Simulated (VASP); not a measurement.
Computed with LDA (Ceperley-Alder, Perdew-Zunger), VASP's LDA PAW potentials (set 64) (plane waves; VASP).

A VASP calculation is set up with these files.

**INCAR**
```
SYSTEM = MoSe2
PREC = Accurate
ENCUT = 520
EDIFF = 1E-7
NELM = 100
ALGO = Normal
LREAL = .FALSE.
LASPH = .TRUE.
ISMEAR = 0
SIGMA = 0.05
LMAXMIX = 4
LWAVE = .FALSE.
LCHARG = .FALSE.
ISIF = 4
IBRION = 2
NSW = 30
EDIFFG = -0.01
```

**POSCAR**
```
MoSe2
1
    1.6569008944    -2.8698369465     0.0000000000
    1.6569008944     2.8698369465     0.0000000000
    0.0000000000     0.0000000000    13.0188076023
Mo Se
2 4
Direct
  0.3333330000   0.6666670000   0.2500000000
  0.6666670000   0.3333330000   0.7500000000
  0.3333330000   0.6666670000   0.8801360961
  0.6666670000   0.3333330000   0.3801360961
  0.6666670000   0.3333330000   0.1198639039
  0.3333330000   0.6666670000   0.6198639039
```

File KPOINTS:
```
K-points
0
G
  8 8 2
0 0 0
```

POTCAR, in this order: Mo_sv Se (LDA.64 set). Program: vasp_std.

The resulting files:

### OUTCAR
```
 ion  position               nearest neighbor table
   1  0.333  0.667  0.250-   4 2.56   5 2.56   4 2.56   5 2.56   4 2.56   5 2.56
   2  0.667  0.333  0.750-   3 2.56   6 2.56   3 2.56   6 2.56   3 2.56   6 2.56
   3  0.333  0.667  0.880-   2 2.56   2 2.56   2 2.56
   4  0.667  0.333  0.380-   1 2.56   1 2.56   1 2.56
   5  0.667  0.333  0.120-   1 2.56   1 2.56   1 2.56
   6  0.333  0.667  0.620-   2 2.56   2 2.56   2 2.56
  LATTYP: Found a hexagonal cell.
 ALAT       =     3.3138021476
 C/A-ratio  =     3.9286617071
 Subroutine PRICEL returns:
 Original cell was already a primitive cell.
 Subroutine GETGRP returns: Found 24 space group operations
The static configuration has the point symmetry D_3d.
 The point group associated with its full space group is D_6h.
The dynamic configuration has the point symmetry D_3d.
 Subroutine INISYM returns: Found 24 space group operations
 Subroutine IBZKPT returns following result:
 Found     20 irreducible k-points:

 Following reciprocal coordinates:
            Coordinates               Weight
  0.000000  0.000000  0.000000      1.000000
  0.125000  0.000000  0.000000      6.000000
  0.250000  0.000000  0.000000      6.000000
...
```

### OSZICAR
```
       N       E                     dE             d eps       ncg     rms          rms(c)
DAV:   1     0.451941775004E+03    0.45194E+03   -0.28602E+04  1400   0.156E+03
DAV:   2    -0.180957758568E+02   -0.47004E+03   -0.45991E+03  1481   0.393E+02
DAV:   3    -0.466933053053E+02   -0.28598E+02   -0.28046E+02  1619   0.798E+01
DAV:   4    -0.473164498470E+02   -0.62314E+00   -0.62110E+00  1457   0.116E+01
DAV:   5    -0.473351855489E+02   -0.18736E-01   -0.18728E-01  1702   0.161E+00    0.242E+01
DAV:   6    -0.460210586893E+02    0.13141E+01   -0.19159E+01  1457   0.231E+01    0.743E+00
DAV:   7    -0.454816225278E+02    0.53944E+00   -0.11893E+01  1441   0.165E+01    0.650E+00
DAV:   8    -0.451099051942E+02    0.37172E+00   -0.16062E+00  1569   0.662E+00    0.164E+00
DAV:   9    -0.451093506525E+02    0.55454E-03   -0.14508E-01  1641   0.182E+00    0.830E-01
DAV:  10    -0.451035244338E+02    0.58262E-02   -0.32292E-02  1560   0.104E+00    0.120E-01
DAV:  11    -0.451036101231E+02   -0.85689E-04   -0.11054E-03  1658   0.189E-01    0.490E-02
DAV:  12    -0.451035895806E+02    0.20543E-04   -0.70230E-05  1528   0.471E-02    0.269E-02
DAV:  13    -0.451035847426E+02    0.48380E-05   -0.80415E-05  1656   0.492E-02    0.131E-02
DAV:  14    -0.451035834678E+02    0.12748E-05   -0.88687E-06  1618   0.169E-02    0.144E-03
DAV:  15    -0.451035835089E+02   -0.41076E-07   -0.28052E-07  1307   0.258E-03
   1 F= -.45103584E+02 E0= -.45103584E+02  d E =-.451036E+02
       N       E                     dE             d eps       ncg     rms          rms(c)
DAV:   1    -0.451853432542E+02   -0.81760E-01   -0.61527E+00  1240   0.129E+01    0.195E+00
DAV:   2    -0.451855631883E+02   -0.21993E-03   -0.35556E-01  1443   0.259E+00    0.874E-01
DAV:   3    -0.451803460632E+02    0.52171E-02   -0.44161E-02  1481   0.117E+00    0.790E-01
DAV:   4    -0.451777759229E+02    0.25701E-02   -0.87973E-03  1571   0.494E-01    0.384E-01
DAV:   5    -0.451775277153E+02    0.24821E-03   -0.16242E-03  1425   0.200E-01    0.727E-02
DAV:   6    -0.451774799727E+02    0.47743E-04   -0.19942E-04  1521   0.825E-02    0.190E-02
DAV:   7    -0.451774787267E+02    0.12460E-05   -0.16922E-05  1578   0.187E-02    0.572E-03
DAV:   8    -0.451774785020E+02    0.22470E-06   -0.23113E-06  1636   0.906E-03    0.172E-03
DAV:   9    -0.451774784887E+02    0.13299E-07   -0.87577E-08   907   0.195E-03
   2 F= -.45177478E+02 E0= -.45177478E+02  d E =-.738950E-01
       N       E                     dE             d eps       ncg     rms          rms(c)
DAV:   1    -0.451774787071E+02   -0.20511E-06   -0.98611E-06  1345   0.163E-02    0.256E-03
DAV:   2    -0.451774787088E+02   -0.17080E-08   -0.63555E-07  1276   0.352E-03
   3 F= -.45177479E+02 E0= -.45177479E+02  d E =-.738952E-01
       N       E                     dE             d eps       ncg     rms          rms(c)
DAV:   1    -0.452985090784E+02   -0.12103E+00   -0.53386E+00  1240   0.149E+01    0.201E+00
DAV:   2    -0.452315835874E+02    0.66925E-01   -0.44872E-01  1426   0.374E+00    0.122E+00
DAV:   3    -0.452145910072E+02    0.16993E-01   -0.64352E-02  1498   0.147E+00    0.418E-01
DAV:   4    -0.452091182496E+02    0.54728E-02   -0.19827E-02  1421   0.706E-01    0.229E-01
DAV:   5    -0.452087428272E+02    0.37542E-03   -0.20341E-03  1496   0.218E-01    0.391E-02
DAV:   6    -0.452087298864E+02    0.12941E-04   -0.16790E-04  1562   0.580E-02    0.212E-02
DAV:   7    -0.452087287315E+02    0.11549E-05   -0.13188E-05  1561   0.203E-02    0.752E-03
DAV:   8    -0.452087284626E+02    0.26889E-06   -0.17727E-06  1608   0.842E-03    0.140E-03
DAV:   9    -0.452087284745E+02   -0.11964E-07   -0.62044E-08   907   0.131E-03
   4 F= -.45208728E+02 E0= -.45208728E+02  d E =-.312498E-01
       N       E                     dE             d eps       ncg     rms          rms(c)
DAV:   1    -0.455564157199E+02   -0.34769E+00   -0.19224E+01  1240   0.282E+01    0.392E+00
DAV:   2    -0.453152624443E+02    0.24115E+00   -0.17313E+00  1441   0.730E+00    0.240E+00
DAV:   3    -0.452514627311E+02    0.63800E-01   -0.23964E-01  1506   0.284E+00    0.817E-01
DAV:   4    -0.452308668984E+02    0.20596E-01   -0.69756E-02  1414   0.132E+00    0.459E-01
DAV:   5    -0.452292531633E+02    0.16137E-02   -0.74728E-03  1451   0.417E-01    0.764E-02
DAV:   6    -0.452291924640E+02    0.60699E-04   -0.58923E-04  1588   0.108E-01    0.396E-02
DAV:   7    -0.452291879426E+02    0.45214E-05   -0.55715E-05  1585   0.396E-02    0.153E-02
DAV:   8    -0.452291869987E+02    0.94389E-06   -0.85031E-06  1617   0.188E-02    0.322E-03
DAV:   9    -0.452291870498E+02   -0.51139E-07   -0.20785E-07  1119   0.262E-03
   5 F= -.45229187E+02 E0= -.45229187E+02  d E =-.517083E-01
       N       E                     dE             d eps       ncg     rms          rms(c)
DAV:   1    -0.452315810423E+02   -0.23940E-02   -0.13050E-01  1240   0.231E+00    0.305E-01
DAV:   2    -0.452299116524E+02    0.16694E-02   -0.10792E-02  1395   0.576E-01    0.189E-01
DAV:   3    -0.452295137583E+02    0.39789E-03   -0.13747E-03  1501   0.222E-01    0.645E-02
DAV:   4    -0.452293819122E+02    0.13185E-03   -0.47353E-04  1408   0.109E-01    0.321E-02
DAV:   5    -0.452293746323E+02    0.72798E-05   -0.47092E-05  1459   0.328E-02    0.666E-03
DAV:   6    -0.452293742096E+02    0.42271E-06   -0.44151E-06  1561   0.953E-03    0.351E-03
DAV:   7    -0.452293741943E+02    0.15327E-07   -0.27453E-07  1134   0.301E-03
   6 F= -.45229374E+02 E0= -.45229374E+02  d E =-.518955E-01
       N       E                     dE             d eps       ncg     rms          rms(c)
DAV:   1    -0.452299493488E+02   -0.57514E-03   -0.63931E-02  1254   0.150E+00    0.216E-01
DAV:   2    -0.452296393882E+02    0.30996E-03   -0.47840E-03  1415   0.319E-01    0.101E-01
DAV:   3    -0.452295280658E+02    0.11132E-03   -0.12231E-03  1497   0.192E-01    0.106E-01
DAV:   4    -0.452294634481E+02    0.64618E-04   -0.16978E-04  1515   0.672E-02    0.543E-02
DAV:   5    -0.452294547501E+02    0.86980E-05   -0.63108E-05  1573   0.370E-02    0.101E-02
DAV:   6    -0.452294542786E+02    0.47151E-06   -0.38429E-06  1504   0.110E-02    0.570E-03
DAV:   7    -0.452294541977E+02    0.80875E-07   -0.82292E-07  1277   0.424E-03
   7 F= -.45229454E+02 E0= -.45229454E+02  d E =-.800034E-04
       N       E                     dE             d eps       ncg     rms          rms(c)
DAV:   1    -0.452297309432E+02   -0.27666E-03   -0.13110E-02  1254   0.680E-01    0.984E-02
DAV:   2    -0.452296680048E+02    0.62938E-04   -0.97367E-04  1423   0.144E-01    0.453E-02
DAV:   3    -0.452296453360E+02    0.22669E-04   -0.24839E-04  1489   0.867E-02    0.479E-02
DAV:   4    -0.452296322622E+02    0.13074E-04   -0.34188E-05  1515   0.303E-02    0.247E-02
DAV:   5    -0.452296304269E+02    0.18353E-05   -0.13147E-05  1565   0.169E-02    0.456E-03
DAV:   6    -0.452296303310E+02    0.95896E-07   -0.80803E-07  1310   0.506E-03
   8 F= -.45229630E+02 E0= -.45229630E+02  d E =-.256137E-03
```

OUTCAR:
```
------------------------ aborting loop because EDIFF is reached ----------------------------------------
  FORCE on cell =-STRESS in cart. coord.  units (eV):
  Direction    XX          YY          ZZ          XY          YZ          ZX
  --------------------------------------------------------------------------------------
  Total       -1.1521619     -1.1521622     -1.1651456      0.0000000      0.0000000     -0.0000000
  in kB      -14.9097082    -14.9097111    -15.0777256      0.0000000      0.0000000     -0.0000000
  external PRESSURE =     -14.9657149 kB  Pullay stress =       0.0000000 kB
  volume of cell :      123.81
      direct lattice vectors                 reciprocal lattice vectors
     1.634168240 -2.830462699  0.000000000     0.305966049 -0.176649563 -0.000000000
     1.634168240  2.830462699 -0.000000000     0.305966049  0.176649563 -0.000000000
     0.000000000 -0.000000000 13.383532627    -0.000000000  0.000000000  0.074718688
  FREE ENERGIE OF THE ION-ELECTRON SYSTEM (eV)
  ---------------------------------------------------
  free  energy   TOTEN  =       -45.2296303310 eV

  energy  without entropy=      -45.2296303310  energy(sigma->0) =      -45.22963033

 reached required accuracy - stopping structural energy minimisation
```
(Selected blocks of OUTCAR.)

File CONTCAR:
```
MoSe2
   1.00000000000000
     1.6341682400575108   -2.8304626987418198    0.0000000000000000
     1.6341682400575108    2.8304626987418198   -0.0000000000000000
     0.0000000000000000   -0.0000000000000000   13.3835326265201591
  Mo              Se
     2     4
Direct
     0.3333330000000032    0.6666669999999968    0.2500000000000000
     0.6666669999999968    0.3333330000000032    0.7500000000000000
     0.3333330000000032    0.6666669999999968    0.8738479368073743
     0.6666669999999968    0.3333330000000032    0.3738479368073743
     0.6666669999999968    0.3333330000000032    0.1261520631926257
     0.3333330000000032    0.6666669999999968    0.6261520631926257
```

The compound is MoSe2 in the 2H layered structure. This cell is one point of a volume scan, at 1.06 of the reference volume. Symmetry was kept, so distortions that lower it aren't found.
